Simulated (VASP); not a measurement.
# SrTaS3 (Pm-3m) in VASP: single point with LDA

Aim: the single point of SrTaS3 with LDA.

Program: VASP 6.6.1. These are calculated values, not measurements. Logs are shortened: lines on timing, memory, paths and dates and some standing lists are left out, and cuts for length are marked.

## 1. The cell of the first run

The structure is cubic, space group Pm-3m (No. 221). The conventional cell has a = 4.755 Å, b = 4.755 Å, c = 4.755 Å, α = 90.00°, β = 90.00°, γ = 90.00°. Within 4.4 Å of Sr (site symmetry m-3m) lie 12 S at 3.36 Å and 8 Ta at 4.12 Å. Within 3.1 Å of Ta (site symmetry m-3m) lie 6 S at 2.38 Å. Within 3.1 Å of S (site symmetry 4/mmm) lie 2 Ta at 2.38 Å.

## 2. Single point, LDA

The input, INCAR:

```
PREC = Accurate
ENCUT = 520
EDIFF = 1E-6
ISMEAR = 0
SIGMA = 0.08
LREAL = False
LASPH = True
NELM = 60
ALGO = Normal
ISIF = 2
LWAVE = False
LCHARG = False
NBANDS = 28
```

The input, KPOINTS:

```
Automatic mesh
0
Gamma
  6 6 6
```

The input, POSCAR:

```
SrTaS3
1.0
    0.0000000000     -4.7548173600      0.0000000000
    0.0000000000      0.0000000000      4.7548173600
   -4.7548173600      0.0000000000      0.0000000000
Sr Ta S
1 1 3
Direct
    0.0000000000      0.0000000000      0.0000000000
    0.5000000000      0.5000000000      0.5000000000
    0.5000000000      0.5000000000      0.0000000000
    0.5000000000      0.0000000000      0.5000000000
    0.0000000000      0.5000000000      0.5000000000
```

Potentials or basis: VASP PAW LDA potentials, release 64 (Sr_sv, Ta_pv, S).

Run with:

```
$ cat potpaw_LDA.64/Sr_sv/POTCAR potpaw_LDA.64/Ta_pv/POTCAR potpaw_LDA.64/S/POTCAR > POTCAR
$ mpirun -np 1 vasp_std > vasp.out
```

OUTCAR:

```text
PREC = Accurate
   ENCUT = 520
   EDIFF = 1E-6
   ISMEAR = 0
   LREAL = False
   LASPH = True
   NELM = 60
   ISIF = 2

 ion  position               nearest neighbor table
   1  0.000  0.000  0.000-   3 3.36   4 3.36   5 3.36   4 3.36   5 3.36   3 3.36   5 3.36   5 3.36
                             3 3.36   4 3.36   4 3.36   3 3.36   2 4.12   2 4.12   2 4.12   2 4.12
   2  0.500  0.500  0.500-   3 2.38   4 2.38   5 2.38   3 2.38   4 2.38   5 2.38   1 4.12   1 4.12
                             1 4.12   1 4.12   1 4.12   1 4.12   1 4.12   1 4.12
   3  0.500  0.500  0.000-   2 2.38   2 2.38   1 3.36   1 3.36   1 3.36   1 3.36
   4  0.500  0.000  0.500-   2 2.38   2 2.38   1 3.36   1 3.36   1 3.36   1 3.36
   5  0.000  0.500  0.500-   2 2.38   2 2.38   1 3.36   1 3.36   1 3.36   1 3.36

  LATTYP: Found a simple cubic cell.
 ALAT       =     4.7548173600

  Lattice vectors:

 A1 = (   0.0000000000,  -4.7548173600,   0.0000000000)
 A2 = (   0.0000000000,   0.0000000000,   4.7548173600)
 A3 = (  -4.7548173600,   0.0000000000,   0.0000000000)

Analysis of symmetry for initial positions (statically):
=====================================================================
 Subroutine PRICEL returns:
 Original cell was already a primitive cell.

 Routine SETGRP: Setting up the symmetry group for a
 simple cubic supercell.

 Subroutine GETGRP returns: Found 48 space group operations
 (whereof 48 operations were pure point group operations)
 out of a pool of 48 trial point group operations.

The static configuration has the point symmetry O_h .

Analysis of symmetry for dynamics (positions and initial velocities):
=====================================================================
 Subroutine PRICEL returns:
 Original cell was already a primitive cell.

 Routine SETGRP: Setting up the symmetry group for a
 simple cubic supercell.

 Subroutine GETGRP returns: Found 48 space group operations
 (whereof 48 operations were pure point group operations)
 out of a pool of 48 trial point group operations.

The dynamic configuration has the point symmetry O_h .

 Subroutine INISYM returns: Found 48 space group operations
 (whereof 48 operations are pure point group operations),
 and found     1 'primitive' translations

----------------------------------------------------------------------------------------

                                     Primitive cell

  volume of cell :     107.4983

  direct lattice vectors                    reciprocal lattice vectors
     0.000000000 -4.754817360  0.000000000     0.000000000 -0.210313020  0.000000000
     0.000000000  0.000000000  4.754817360     0.000000000  0.000000000  0.210313020
    -4.754817360  0.000000000  0.000000000    -0.210313020  0.000000000  0.000000000

  length of vectors
     4.754817360  4.754817360  4.754817360     0.210313020  0.210313020  0.210313020

  position of ions in fractional coordinates (direct lattice)
     0.000000000  0.000000000  0.000000000
     0.500000000  0.500000000  0.500000000
     0.500000000  0.500000000  0.000000000
     0.500000000  0.000000000  0.500000000
     0.000000000  0.500000000  0.500000000

  ion indices of the primitive-cell ions
   primitive index   ion index
                 1           1
                 2           2
                 3           3
                 4           4
                 5           5

----------------------------------------------------------------------------------------

 KPOINTS: Automatic mesh

Automatic generation of k-mesh.
 Grid dimensions read from file:
 generate k-points for:    6    6    6

 Generating k-lattice:

  Cartesian coordinates                     Fractional coordinates (reciprocal lattice)
     0.000000000 -0.035052170  0.000000000     0.166666667  0.000000000  0.000000000
     0.000000000  0.000000000  0.035052170     0.000000000  0.166666667  0.000000000
    -0.035052170  0.000000000  0.000000000     0.000000000  0.000000000  0.166666667

  Length of vectors
     0.035052170  0.035052170  0.035052170

  Shift w.r.t. Gamma in fractional coordinates (k-lattice)
     0.000000000  0.000000000  0.000000000

 Subroutine IBZKPT returns following result:
 ===========================================

 Found     20 irreducible k-points:

 Following reciprocal coordinates:
            Coordinates               Weight
  0.000000  0.000000  0.000000      1.000000
  0.166667  0.000000  0.000000      6.000000
  0.333333  0.000000  0.000000      6.000000
  0.500000  0.000000  0.000000      3.000000
  0.166667  0.166667  0.000000     12.000000
  0.333333  0.166667  0.000000     24.000000
[... 12 lines left out ...]
  0.500000  0.500000  0.333333      6.000000
  0.500000  0.500000  0.500000      1.000000
   k-points           NKPTS =     20   k-points in BZ     NKDIM =     20   number of bands    NBANDS=     28
   number of dos      NEDOS =    301   number of ions     NIONS =      5
   total plane-waves  NPLWV =  46656
   dimension x,y,z NGX =    36 NGY =   36 NGZ =   36
   dimension x,y,z NGXF=    72 NGYF=   72 NGZF=   72
   ions per type =               1   1   3
   NGX,Y,Z   is equivalent  to a cutoff of  12.59, 12.59, 12.59 a.u.
   NGXF,Y,Z  is equivalent  to a cutoff of  25.17, 25.17, 25.17 a.u.
 SYSTEM =  unknown system
   PREC   = accura    normal or accurate (medium, high low for compatibility)
   ISTART =      0    job   : 0-new  1-cont  2-samecut
   ICHARG =      2    charge: 1-file 2-atom 10-const
   ISPIN  =      1    spin polarized calculation?
   LNONCOLLINEAR =      F non collinear calculations
   LSORBIT =      F    spin-orbit coupling
   LASPH  =      T    aspherical Exc in radial PAW
   ENCUT  =  520.0 eV  38.22 Ry    6.18 a.u.   8.84  8.84  8.84*2*pi/ulx,y,z
   NELM   =     60;   NELMIN=  2; NELMDL= -5     # of ELM steps
   EDIFF  = 0.1E-05   stopping-criterion for ELM
   LREAL  =      F    real-space projection
   EDIFFG = 0.1E-04   stopping-criterion for IOM
   NSW    =      0    number of steps for IOM
   IBRION =     -1    ionic relax: 0-MD 1-quasi-New 2-CG
   NFREE  =      0    steps in history (QN), initial steepest desc. (CG)
   ISIF   =      2    stress and relaxation
   ISYM   =      2    0-nonsym 1-usesym 2-fastsym
   POTIM  = 0.5000    time-step for ionic-motion
   TEBEG  =    0.0;   TEEND  =   0.0 temperature during run
   PSTRESS=    0.0 pullay stress
   NELECT =      39.0000    total number of electrons
   NUPDOWN=      -1.0000    fix difference up-down
   EMIN   =  10.00;   EMAX   =-10.00  energy-range for DOS
   EFERMI =   0.00;   METHOD = LEGACY
   ISMEAR =     0;   SIGMA  =   0.08  broadening in eV -4-tet -1-fermi 0-gaus
   EFERMI_NEDOS =   21; number of points for ismear=-14 and -15
   IALGO  =     38    algorithm
   IMIX   =      4    mixing-type and parameters
     AMIX     =   0.40;   BMIX     =  1.00
     AMIX_MAG =   1.60;   BMIX_MAG =  1.00
  volume/ion in A,a.u.               =      21.50       145.09
  Fermi-wavevector in a.u.,A,eV,Ry     =   1.167605  2.206453 18.548835  1.363301
  Thomas-Fermi vector in A             =   2.304103
   LORBIT       =      0    0 simple, 1 ext, 2 COOP (PROOUT), +10 PAW based schemes
   GGA     = CA    functional components
   LHFCALC =     F    Hartree Fock is set to
   AEXX    =    0.0000 exact exchange contribution
   IVDW    =     0    specifies the selected vdW correction
   LEPSILON=     F    determine dielectric tensor
   LRPA    =     F    only Hartree local field effects (RPA)
 non-spin polarized calculation
 Gauss-broadening in eV      SIGMA  =   0.08
  energy-cutoff  :      520.00
  volume of cell :      107.50
 maximum number of plane-waves:      2945
 NGX is ok and might be reduce to    36
   NGX = 17   NGY = 17   NGZ = 17

 number of electron      39.0000008 magnetization

 Free energy of the ion-electron system (eV)
  ---------------------------------------------------
  ext. energy  EPLUGINS =         0.00000000
  ---------------------------------------------------
  free energy    TOTEN  =       -35.71890652 eV

  energy without entropy =      -35.71452761  energy(sigma->0) =      -35.71671706

 E-fermi :   5.1985     XC(G=0): -10.3107

 val. band max:        5.1633676850   @ k =   0.1667   0.1667   0.0000
 cond. band min:       5.2874218134   @ k =   0.1667   0.1667   0.1667
 fundamental gap:      0.1240541283
 Fermi energy:         5.1985337962

 k-point     1 :       0.0000    0.0000    0.0000
  band No.  band energies     occupation
      1     -30.7678      2.00000
      2     -30.1633      2.00000
      3     -30.1633      2.00000
      4     -30.1633      2.00000
      5     -12.8257      2.00000
      6     -12.8257      2.00000
[... 20 lines left out ...]
     27       7.6630      0.00000
     28       8.8536      0.00000

 k-point     2 :       0.1667    0.0000    0.0000
  band No.  band energies     occupation
      1     -30.7675      2.00000
      2     -30.1661      2.00000
      3     -30.1632      2.00000
      4     -30.1632      2.00000
      5     -12.8495      2.00000
      6     -12.8243      2.00000
[... 20 lines left out ...]
     27       8.2554      0.00000
     28       8.7084      0.00000

 k-point     3 :       0.3333    0.0000    0.0000
  band No.  band energies     occupation
      1     -30.7671      2.00000
      2     -30.1718      2.00000
      3     -30.1631      2.00000
      4     -30.1631      2.00000
      5     -12.8955      2.00000
      6     -12.8213      2.00000
[... 20 lines left out ...]
     27       8.7984      0.00000
     28       9.0374      0.00000

 k-point     4 :       0.5000    0.0000    0.0000
  band No.  band energies     occupation
      1     -30.7669      2.00000
      2     -30.1746      2.00000
      3     -30.1630      2.00000
      4     -30.1630      2.00000
      5     -12.9179      2.00000
      6     -12.8198      2.00000
[... 454 lines left out ...]
     27       9.7184      0.00000
     28      10.0043      0.00000

 k-point    19 :       0.5000    0.5000    0.3333
  band No.  band energies     occupation
      1     -30.7644      2.00000
      2     -30.1745      2.00000
      3     -30.1745      2.00000
      4     -30.1715      2.00000
      5     -12.8675      2.00000
      6     -12.8675      2.00000
[... 20 lines left out ...]
     27       9.6739      0.00000
     28       9.7707      0.00000

 k-point    20 :       0.5000    0.5000    0.5000
  band No.  band energies     occupation
      1     -30.7641      2.00000
      2     -30.1744      2.00000
      3     -30.1744      2.00000
      4     -30.1744      2.00000
      5     -12.8624      2.00000
      6     -12.8624      2.00000
[... 20 lines left out ...]
     27       9.5974      0.00000
     28       9.5974      0.00000

------------------------ aborting loop because EDIFF is reached ----------------------------------------

  FORCE on cell =-STRESS in cart. coord.  units (eV):
  Direction    XX          YY          ZZ          XY          YZ          ZX
  --------------------------------------------------------------------------------------
  -------------------------------------------------------------------------------------
  Total       -0.1494944     -0.1494944     -0.1494944     -0.0000000      0.0000000     -0.0000000
  in kB       -2.2280967     -2.2280967     -2.2280967     -0.0000000      0.0000000     -0.0000000
  external PRESSURE =      -2.2280967 kB  Pullay stress =       0.0000000 kB

 VOLUME and BASIS-vectors are now :
 -----------------------------------------------------------------------------
  energy-cutoff  :      520.00
  volume of cell :      107.50
      direct lattice vectors                 reciprocal lattice vectors
     0.000000000 -4.754817360  0.000000000     0.000000000 -0.210313020  0.000000000
     0.000000000  0.000000000  4.754817360     0.000000000  0.000000000  0.210313020
    -4.754817360  0.000000000  0.000000000    -0.210313020  0.000000000  0.000000000

 POSITION                                       TOTAL-FORCE (eV/Angst)
 -----------------------------------------------------------------------------------
      0.00000      0.00000      0.00000         0.000000      0.000000      0.000000
     -2.37741     -2.37741      2.37741         0.000000      0.000000      0.000000
      0.00000     -2.37741      2.37741         0.000000      0.000000      0.000000
     -2.37741     -2.37741      0.00000         0.000000      0.000000      0.000000
     -2.37741      0.00000      2.37741         0.000000      0.000000      0.000000
 -----------------------------------------------------------------------------------
    total drift:                               -0.000000     -0.000000      0.000000

  FREE ENERGIE OF THE ION-ELECTRON SYSTEM (eV)
  ---------------------------------------------------
  free  energy   TOTEN  =       -35.7189065200 eV

  energy  without entropy=      -35.7145276067  energy(sigma->0) =      -35.71671706
```

It took 41 s on 1 thread of AMD EPYC 9R45 (Zen 5), shared host; peak memory 0.17 GiB.

What came out:

```
Free energy : -35.7189 eV
Pressure    : -0.2 GPa
```

Caveat: spin-orbit coupling is left out, which moves the levels of the heavy elements.
